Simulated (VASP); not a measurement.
Method: PBE GGA, VASP's PBE PAW potentials (set 64) (plane waves; VASP).

Input for VASP

File POSCAR:
```
Sc
1
    3.3100000000    -5.7330880000     0.0000000000
    3.3100000000     5.7330880000     0.0000000000
    0.0000000000     0.0000000000    10.5400000000
Sc
16
Direct
  0.1666660000   0.3333340000   0.1250000000
  0.1666660000   0.3333340000   0.6250000000
  0.1666660000   0.8333340000   0.1250000000
  0.1666660000   0.8333340000   0.6250000000
  0.6666660000   0.3333340000   0.1250000000
  0.6666660000   0.3333340000   0.6250000000
  0.6666660000   0.8333340000   0.1250000000
  0.6666660000   0.8333340000   0.6250000000
  0.3333340000   0.1666660000   0.3750000000
  0.3333340000   0.1666660000   0.8750000000
  0.3333340000   0.6666660000   0.3750000000
  0.3333340000   0.6666660000   0.8750000000
  0.8333340000   0.1666660000   0.3750000000
  0.8333340000   0.1666660000   0.8750000000
  0.8333340000   0.6666660000   0.3750000000
  0.8333340000   0.6666660000   0.8750000000
```

**KPOINTS**
```
Automatic mesh
0
Gamma
1 1 1
0 0 0
```

INCAR:
```
SYSTEM = Sc
PREC = Normal; ENCUT = 300; LREAL = Auto
ISYM = 0
EDIFF = 1E-5; NELM = 100; NELMIN = 4
ALGO = Fast
ISMEAR = -1; SIGMA = 0.1034
GGA = PE
RANDOM_SEED = 966161 0 0
IBRION = 0; NSW = 50; ISIF = 2
POTIM = 1; TEBEG = 1200; TEEND = 1200
MDALGO = 2; SMASS = 1
LWAVE = .FALSE.; LCHARG = .FALSE.
```

POTCAR, in this order: Sc_sv (PBE.64 set). Program: vasp_gam.

Output of the run:

OUTCAR:
```
 ion  position               nearest neighbor table
   1  0.167  0.333  0.125-  11 3.26  12 3.26  13 3.26  14 3.26   9 3.26  10 3.26   3 3.31   5 3.31
                             3 3.31   5 3.31   7 3.31   7 3.31
   2  0.167  0.333  0.625-  11 3.26  12 3.26  13 3.26  14 3.26   9 3.26  10 3.26   4 3.31   6 3.31
                             4 3.31   6 3.31   8 3.31   8 3.31
   3  0.167  0.833  0.125-   9 3.26  10 3.26  15 3.26  16 3.26  11 3.26  12 3.26   1 3.31   7 3.31
                             1 3.31   7 3.31   5 3.31   5 3.31
   4  0.167  0.833  0.625-   9 3.26  10 3.26  15 3.26  16 3.26  11 3.26  12 3.26   2 3.31   8 3.31
                             2 3.31   8 3.31   6 3.31   6 3.31
   5  0.667  0.333  0.125-   9 3.26  10 3.26  15 3.26  16 3.26  13 3.26  14 3.26   1 3.31   7 3.31
                             7 3.31   1 3.31   3 3.31   3 3.31
   6  0.667  0.333  0.625-   9 3.26  10 3.26  15 3.26  16 3.26  13 3.26  14 3.26   2 3.31   8 3.31
                             8 3.31   2 3.31   4 3.31   4 3.31
   7  0.667  0.833  0.125-  11 3.26  12 3.26  13 3.26  14 3.26  15 3.26  16 3.26   3 3.31   5 3.31
                             5 3.31   3 3.31   1 3.31   1 3.31
   8  0.667  0.833  0.625-  11 3.26  12 3.26  13 3.26  14 3.26  15 3.26  16 3.26   4 3.31   6 3.31
                             6 3.31   4 3.31   2 3.31   2 3.31
   9  0.333  0.167  0.375-   3 3.26   4 3.26   5 3.26   6 3.26   1 3.26   2 3.26  11 3.31  13 3.31
                            11 3.31  13 3.31  15 3.31  15 3.31
  10  0.333  0.167  0.875-   3 3.26   4 3.26   5 3.26   6 3.26   1 3.26   2 3.26  12 3.31  14 3.31
                            12 3.31  14 3.31  16 3.31  16 3.31
  11  0.333  0.667  0.375-   1 3.26   2 3.26   7 3.26   8 3.26   3 3.26   4 3.26   9 3.31  15 3.31
                             9 3.31  15 3.31  13 3.31  13 3.31
  12  0.333  0.667  0.875-   1 3.26   2 3.26   7 3.26   8 3.26   3 3.26   4 3.26  10 3.31  16 3.31
                            10 3.31  16 3.31  14 3.31  14 3.31
  13  0.833  0.167  0.375-   1 3.26   2 3.26   7 3.26   8 3.26   5 3.26   6 3.26   9 3.31  15 3.31
                            15 3.31   9 3.31  11 3.31  11 3.31
  14  0.833  0.167  0.875-   1 3.26   2 3.26   7 3.26   8 3.26   5 3.26   6 3.26  10 3.31  16 3.31
                            16 3.31  10 3.31  12 3.31  12 3.31
  15  0.833  0.667  0.375-   3 3.26   4 3.26   5 3.26   6 3.26   7 3.26   8 3.26  11 3.31  13 3.31
                            13 3.31  11 3.31   9 3.31   9 3.31
  16  0.833  0.667  0.875-   3 3.26   4 3.26   5 3.26   6 3.26   7 3.26   8 3.26  12 3.31  14 3.31
                            14 3.31  12 3.31  10 3.31  10 3.31
 Subroutine IBZKPT returns following result:
 Found      1 irreducible k-points:

 Following reciprocal coordinates:
            Coordinates               Weight
  0.000000  0.000000  0.000000      1.000000
   k-points           NKPTS =      1   k-points in BZ     NKDIM =      1   number of bands    NBANDS=    105
   number of dos      NEDOS =    301   number of ions     NIONS =     16
   total plane-waves  NPLWV =  37632
   dimension x,y,z NGX =    28 NGY =   28 NGZ =   48
   dimension x,y,z NGXF=    56 NGYF=   56 NGZF=   96
   ions per type =              16
   PREC   = normal    normal or accurate (medium, high low for compatibility)
   ISTART =      0    job   : 0-new  1-cont  2-samecut
   ICHARG =      2    charge: 1-file 2-atom 10-const
   ISPIN  =      1    spin polarized calculation?
   LNONCOLLINEAR =      F non collinear calculations
   LSORBIT =      F    spin-orbit coupling
   INIWAV =      1    electr: 0-lowe 1-rand  2-diag
   ENCUT  =  300.0 eV  22.05 Ry    4.70 a.u.   9.35  9.35 14.89*2*pi/ulx,y,z
   NELM   =    100;   NELMIN=  4; NELMDL= -5     # of ELM steps
   EDIFF  = 0.1E-04   stopping-criterion for ELM
   LREAL  =      T    real-space projection
   NLSPLINE    = F    spline interpolate recip. space projectors
   LMAXMIX     =    2 max onsite mixed and CHGCAR
   VOSKOWN=      0    Vosko Wilk Nusair interpolation
   EDIFFG = 0.1E-03   stopping-criterion for IOM
   NSW    =     50    number of steps for IOM
   NBLOCK =      1;   KBLOCK =     50    inner block; outer block
   IBRION =      0    ionic relax: 0-MD 1-quasi-New 2-CG
   NFREE  =      0    steps in history (QN), initial steepest desc. (CG)
   ISIF   =      2    stress and relaxation
   ISYM   =      0    0-nonsym 1-usesym 2-fastsym
   TEIN   = 1200.0    initial temperature
   TEBEG  = 1200.0;   TEEND  =1200.0 temperature during run
   SMASS  =   1.00    Nose mass-parameter (am)
   PSTRESS=    0.0 pullay stress
   NELECT =     176.0000    total number of electrons
   EFERMI =   0.00;   METHOD = LEGACY
   ISMEAR =    -1;   SIGMA  =   0.10  broadening in eV -4-tet -1-fermi 0-gaus
   IALGO  =     68    algorithm
   LDIAG  =      T    sub-space diagonalisation (order eigenvalues)
...
```

**OSZICAR**
```
...
RMM:   2    -0.102839661265E+03   -0.21740E-03   -0.23972E-03   291   0.243E-01    0.290E-02
RMM:   3    -0.102839665793E+03   -0.45277E-05   -0.33135E-04   240   0.665E-02    0.171E-02
RMM:   4    -0.102839668809E+03   -0.30166E-05   -0.96367E-05   194   0.468E-02
     38 T=   181. E= -.10273204E+03 F= -.10283967E+03 E0= -.10235175E+03  EK= 0.35016E+00 SP= -.78E+00 SK= 0.54E+00
       N       E                     dE             d eps       ncg     rms          rms(c)
DAV:   1    -0.102815907443E+03    0.23758E-01   -0.30393E-03   372   0.187E+00    0.540E-02
RMM:   2    -0.102816029265E+03   -0.12182E-03   -0.30809E-03   291   0.282E-01    0.512E-02
RMM:   3    -0.102816046731E+03   -0.17466E-04   -0.57165E-04   238   0.772E-02    0.285E-02
RMM:   4    -0.102816043103E+03    0.36282E-05   -0.10867E-04   178   0.532E-02    0.208E-02
RMM:   5    -0.102816034193E+03    0.89101E-05   -0.34235E-05   146   0.309E-02
     39 T=   174. E= -.10273204E+03 F= -.10281603E+03 E0= -.10232835E+03  EK= 0.33740E+00 SP= -.86E+00 SK= 0.60E+00
       N       E                     dE             d eps       ncg     rms          rms(c)
DAV:   1    -0.102798469748E+03    0.17573E-01   -0.22048E-03   388   0.186E+00    0.572E-02
RMM:   2    -0.102798576308E+03   -0.10656E-03   -0.34980E-03   288   0.303E-01    0.574E-02
RMM:   3    -0.102798582954E+03   -0.66461E-05   -0.57290E-04   230   0.793E-02    0.320E-02
RMM:   4    -0.102798579580E+03    0.33738E-05   -0.11746E-04   179   0.573E-02    0.240E-02
RMM:   5    -0.102798564427E+03    0.15153E-04   -0.30825E-05   147   0.353E-02    0.120E-02
RMM:   6    -0.102798563123E+03    0.13038E-05   -0.49618E-05   162   0.260E-02
     40 T=   171. E= -.10273203E+03 F= -.10279856E+03 E0= -.10231111E+03  EK= 0.33109E+00 SP= -.93E+00 SK= 0.67E+00
       N       E                     dE             d eps       ncg     rms          rms(c)
DAV:   1    -0.102787118251E+03    0.11446E-01   -0.30107E-03   355   0.187E+00    0.212E-02
RMM:   2    -0.102787319636E+03   -0.20139E-03   -0.21689E-03   294   0.225E-01    0.228E-02
RMM:   3    -0.102787330647E+03   -0.11011E-04   -0.26923E-04   246   0.596E-02    0.153E-02
RMM:   4    -0.102787334199E+03   -0.35520E-05   -0.80775E-05   177   0.353E-02
     41 T=   171. E= -.10273205E+03 F= -.10278733E+03 E0= -.10230015E+03  EK= 0.33147E+00 SP= -.10E+01 SK= 0.74E+00
       N       E                     dE             d eps       ncg     rms          rms(c)
DAV:   1    -0.102782236659E+03    0.50940E-02   -0.27000E-03   364   0.189E+00    0.439E-02
RMM:   2    -0.102782377673E+03   -0.14101E-03   -0.28076E-03   289   0.259E-01    0.433E-02
RMM:   3    -0.102782383259E+03   -0.55860E-05   -0.39833E-04   234   0.710E-02    0.234E-02
RMM:   4    -0.102782380814E+03    0.24441E-05   -0.75929E-05   172   0.445E-02
     42 T=   175. E= -.10273211E+03 F= -.10278238E+03 E0= -.10229550E+03  EK= 0.33881E+00 SP= -.11E+01 SK= 0.81E+00
       N       E                     dE             d eps       ncg     rms          rms(c)
DAV:   1    -0.102783683136E+03   -0.12999E-02   -0.36996E-03   404   0.193E+00    0.745E-02
RMM:   2    -0.102783729659E+03   -0.46523E-04   -0.45818E-03   289   0.322E-01    0.681E-02
RMM:   3    -0.102783736909E+03   -0.72500E-05   -0.85047E-04   241   0.960E-02    0.378E-02
RMM:   4    -0.102783727031E+03    0.98782E-05   -0.15802E-04   185   0.546E-02    0.281E-02
RMM:   5    -0.102783705921E+03    0.21110E-04   -0.36004E-05   151   0.398E-02    0.151E-02
RMM:   6    -0.102783702329E+03    0.35920E-05   -0.68178E-05   171   0.313E-02
     43 T=   182. E= -.10273213E+03 F= -.10278370E+03 E0= -.10229715E+03  EK= 0.35346E+00 SP= -.12E+01 SK= 0.89E+00
       N       E                     dE             d eps       ncg     rms          rms(c)
DAV:   1    -0.102790856876E+03   -0.71510E-02   -0.20502E-03   372   0.199E+00    0.502E-02
RMM:   2    -0.102791199817E+03   -0.34294E-03   -0.48578E-03   265   0.388E-01    0.455E-02
RMM:   3    -0.102791293094E+03   -0.93277E-04   -0.16418E-03   248   0.126E-01    0.259E-02
RMM:   4    -0.102791297732E+03   -0.46383E-05   -0.20465E-04   223   0.806E-02    0.222E-02
RMM:   5    -0.102791291024E+03    0.67082E-05   -0.35094E-05   152   0.359E-02
     44 T=   194. E= -.10273214E+03 F= -.10279129E+03 E0= -.10230510E+03  EK= 0.37575E+00 SP= -.13E+01 SK= 0.97E+00
       N       E                     dE             d eps       ncg     rms          rms(c)
DAV:   1    -0.102804762972E+03   -0.13465E-01   -0.56086E-03   395   0.205E+00    0.418E-02
RMM:   2    -0.102805032538E+03   -0.26957E-03   -0.36710E-03   295   0.318E-01    0.320E-02
RMM:   3    -0.102805049186E+03   -0.16649E-04   -0.37037E-04   248   0.761E-02    0.169E-02
RMM:   4    -0.102805049876E+03   -0.68999E-06   -0.71796E-05   179   0.523E-02
     45 T=   209. E= -.10273218E+03 F= -.10280505E+03 E0= -.10231924E+03  EK= 0.40591E+00 SP= -.14E+01 SK= 0.11E+01
       N       E                     dE             d eps       ncg     rms          rms(c)
DAV:   1    -0.102824744515E+03   -0.19695E-01   -0.31907E-03   371   0.215E+00    0.727E-02
RMM:   2    -0.102824875956E+03   -0.13144E-03   -0.56803E-03   290   0.368E-01    0.637E-02
RMM:   3    -0.102824907620E+03   -0.31664E-04   -0.94444E-04   250   0.982E-02    0.362E-02
RMM:   4    -0.102824901265E+03    0.63550E-05   -0.19555E-04   190   0.622E-02    0.293E-02
RMM:   5    -0.102824871029E+03    0.30236E-04   -0.48941E-05   150   0.428E-02    0.159E-02
RMM:   6    -0.102824868988E+03    0.20409E-05   -0.75262E-05   172   0.288E-02
     46 T=   229. E= -.10273220E+03 F= -.10282487E+03 E0= -.10233949E+03  EK= 0.44429E+00 SP= -.15E+01 SK= 0.11E+01
       N       E                     dE             d eps       ncg     rms          rms(c)
DAV:   1    -0.102850423362E+03   -0.25552E-01   -0.27209E-03   411   0.221E+00    0.430E-02
RMM:   2    -0.102850611734E+03   -0.18837E-03   -0.30924E-03   294   0.298E-01    0.375E-02
RMM:   3    -0.102850628567E+03   -0.16833E-04   -0.41616E-04   239   0.717E-02    0.223E-02
RMM:   4    -0.102850626173E+03    0.23937E-05   -0.86371E-05   182   0.515E-02
     47 T=   253. E= -.10273224E+03 F= -.10285063E+03 E0= -.10236572E+03  EK= 0.49124E+00 SP= -.16E+01 SK= 0.12E+01
       N       E                     dE             d eps       ncg     rms          rms(c)
DAV:   1    -0.102881806761E+03   -0.31178E-01   -0.35176E-03   364   0.232E+00    0.504E-02
RMM:   2    -0.102882079352E+03   -0.27259E-03   -0.45305E-03   292   0.327E-01    0.466E-02
RMM:   3    -0.102882088952E+03   -0.95999E-05   -0.59435E-04   247   0.881E-02    0.255E-02
RMM:   4    -0.102882087430E+03    0.15220E-05   -0.14521E-04   192   0.605E-02    0.232E-02
RMM:   5    -0.102882073939E+03    0.13491E-04   -0.26885E-05   136   0.290E-02    0.173E-02
RMM:   6    -0.102882069029E+03    0.49103E-05   -0.21018E-05   137   0.191E-02
     48 T=   282. E= -.10273224E+03 F= -.10288207E+03 E0= -.10239769E+03  EK= 0.54708E+00 SP= -.17E+01 SK= 0.13E+01
       N       E                     dE             d eps       ncg     rms          rms(c)
DAV:   1    -0.102918695613E+03   -0.36622E-01   -0.31919E-03   364   0.247E+00    0.659E-02
RMM:   2    -0.102919057806E+03   -0.36219E-03   -0.70624E-03   284   0.382E-01    0.627E-02
RMM:   3    -0.102919027436E+03    0.30370E-04   -0.84598E-04   259   0.114E-01    0.335E-02
RMM:   4    -0.102919017646E+03    0.97902E-05   -0.19252E-04   203   0.603E-02    0.303E-02
RMM:   5    -0.102918992015E+03    0.25630E-04   -0.41093E-05   158   0.349E-02    0.216E-02
RMM:   6    -0.102918986172E+03    0.58432E-05   -0.39230E-05   160   0.226E-02
     49 T=   316. E= -.10273223E+03 F= -.10291899E+03 E0= -.10243516E+03  EK= 0.61217E+00 SP= -.18E+01 SK= 0.14E+01
       N       E                     dE             d eps       ncg     rms          rms(c)
DAV:   1    -0.102960605085E+03   -0.41613E-01   -0.49589E-03   364   0.265E+00    0.671E-02
RMM:   2    -0.102961185380E+03   -0.58030E-03   -0.95631E-03   298   0.402E-01    0.716E-02
RMM:   3    -0.102961137992E+03    0.47389E-04   -0.10098E-03   260   0.120E-01    0.378E-02
RMM:   4    -0.102961114267E+03    0.23725E-04   -0.25768E-04   206   0.678E-02    0.310E-02
RMM:   5    -0.102961094560E+03    0.19707E-04   -0.49632E-05   156   0.340E-02    0.245E-02
RMM:   6    -0.102961088810E+03    0.57502E-05   -0.38856E-05   150   0.222E-02
     50 T=   354. E= -.10273224E+03 F= -.10296109E+03 E0= -.10247787E+03  EK= 0.68680E+00 SP= -.19E+01 SK= 0.15E+01
```

### OUTCAR
```
------------------------ aborting loop because EDIFF is reached ----------------------------------------
  FORCE on cell =-STRESS in cart. coord.  units (eV):
  Direction    XX          YY          ZZ          XY          YZ          ZX
  --------------------------------------------------------------------------------------
  Total      -12.1507429    -13.8040750    -16.7511410      1.0758922     -0.0975594     -0.1565091
  in kB      -48.6660620    -55.2879749    -67.0915410      4.3091551     -0.3907443     -0.6268491
  external PRESSURE =     -57.0151926 kB  Pullay stress =       0.0000000 kB
  kinetic pressure (ideal gas correction) =      1.73 kB
  total pressure  =    -55.28 kB
  Total+kin.   -47.397     -53.286     -65.171       4.380      -0.035      -0.796
  volume of cell :      400.03
      direct lattice vectors                 reciprocal lattice vectors
     3.310000000 -5.733088000  0.000000000     0.151057402 -0.087213034  0.000000000
     3.310000000  5.733088000  0.000000000     0.151057402  0.087213034  0.000000000
     0.000000000  0.000000000 10.540000000     0.000000000  0.000000000  0.094876660
 POSITION                                       TOTAL-FORCE (eV/Angst)
 -----------------------------------------------------------------------------------
      1.79206      0.96280      1.40920        -0.849930      0.715315     -0.552231
      1.70728      1.04853      6.53076        -0.657150     -1.389176     -0.101367
      3.40437      4.11407      1.14157        -0.529174     -1.026956      1.253687
      3.17136      3.64376      6.64017         0.696345      0.580686     -0.513583
      3.35919     -2.00345      1.47230        -0.011731      0.894109     -0.750923
      3.30668     -2.00587      6.48382        -0.367395     -0.028949      0.542939
      4.77571      1.19430      1.33511         1.373946     -0.965574     -0.314573
      4.85088      0.58054      6.57041         0.421242      1.514554      0.513580
      1.72663     -0.91834      3.84051        -0.038588     -0.366930      1.079717
      1.55327     -0.81832      9.17060         0.752145     -0.456246     -0.153967
      3.44160      1.87604      3.95794        -0.502774      0.322820      0.197848
      3.16679      2.05226      9.18536         0.852100     -0.688725      0.418062
      3.16512     -3.90920      4.04177         1.192088      0.227828     -0.523728
      3.52831     -3.80798      9.20604        -1.693031      0.077573      0.220789
      5.18466     -0.96544      4.02887        -0.915170     -0.307681     -0.875770
      4.82608     -1.04369      9.30559         0.278282      0.897668     -0.444563
 -----------------------------------------------------------------------------------
    total drift:                                0.001206      0.000317     -0.004081
  FREE ENERGIE OF THE ION-ELECTRON SYSTEM (eV)
  ---------------------------------------------------
  free  energy   TOTEN  =      -102.9610888101 eV

  energy  without entropy=     -101.9946513027  energy(sigma->0) =     -102.47787006
  ENERGY OF THE ELECTRON-ION-THERMOSTAT SYSTEM (eV)
  ---------------------------------------------------
% ion-electron   TOTEN  =      -102.961089  see above
  kinetic energy EKIN   =         0.686798
  kin. lattice  EKIN_LAT=         0.000000  (temperature  354.22 K)
  nose potential ES     =        -1.930890
  nose kinetic   EPS    =         1.472941
  ---------------------------------------------------
  total energy   ETOTAL =      -102.732240 eV
```
(Selected blocks of OUTCAR.)

CONTCAR:
```
Sc
   1.00000000000000
     3.3100000000000001   -5.7330880000000004    0.0000000000000000
     3.3100000000000001    5.7330880000000004    0.0000000000000000
     0.0000000000000000    0.0000000000000000   10.5399999999999991
  Sc
    16
Direct
     0.1867356871086014    0.3546731925989769    0.1336997371547600
     0.1664513236891639    0.3493421198570414    0.6196162653305014
     0.1554547084546766    0.8730549298983035    0.1083079103280271
     0.1612736381361232    0.7968404046744439    0.6299968542737719
     0.6821574173770032    0.3327034656023856    0.1396868645466178
     0.6744373758839072    0.3245607122433323    0.6151628043838619
     0.6172479002944252    0.8255656839718345    0.1266709749309484
     0.6821314025814511    0.7833921695295752    0.6233785135280110
     0.3409114068813658    0.1807294439430669    0.3643748892110837
     0.3060016563422087    0.1632649186796168    0.8700758581749444
     0.3562636716008316    0.6834932123364154    0.3755164479073023
     0.2993833959165644    0.6573514072082447    0.8714763692835300
     0.8190480276416511    0.1371810271710077    0.3834701036719312
     0.8650837957808644    0.2008723706344263    0.8734380205336078
     0.8673800072890948    0.6989827373372779    0.3822453932046873
     0.8200385850220678    0.6379922043140507    0.8828829935364139
```

At this cut-off the stress carries a Pulay error, which pulls relaxed volumes low.

The cell is a supercell, built from Sc (hcp). Its lattice is the typed one, not relaxed at this level. For a metal cell of 16 atoms the Γ point alone is too coarse, so the energies, forces and pressure are not converged in k-points. The 50 steps of 1 fs are also far too few to equilibrate: the temperature starts at 1200 K, falls to 171 K and stands at 354 K at the end, so the run doesn't sample scandium at 1200 K.
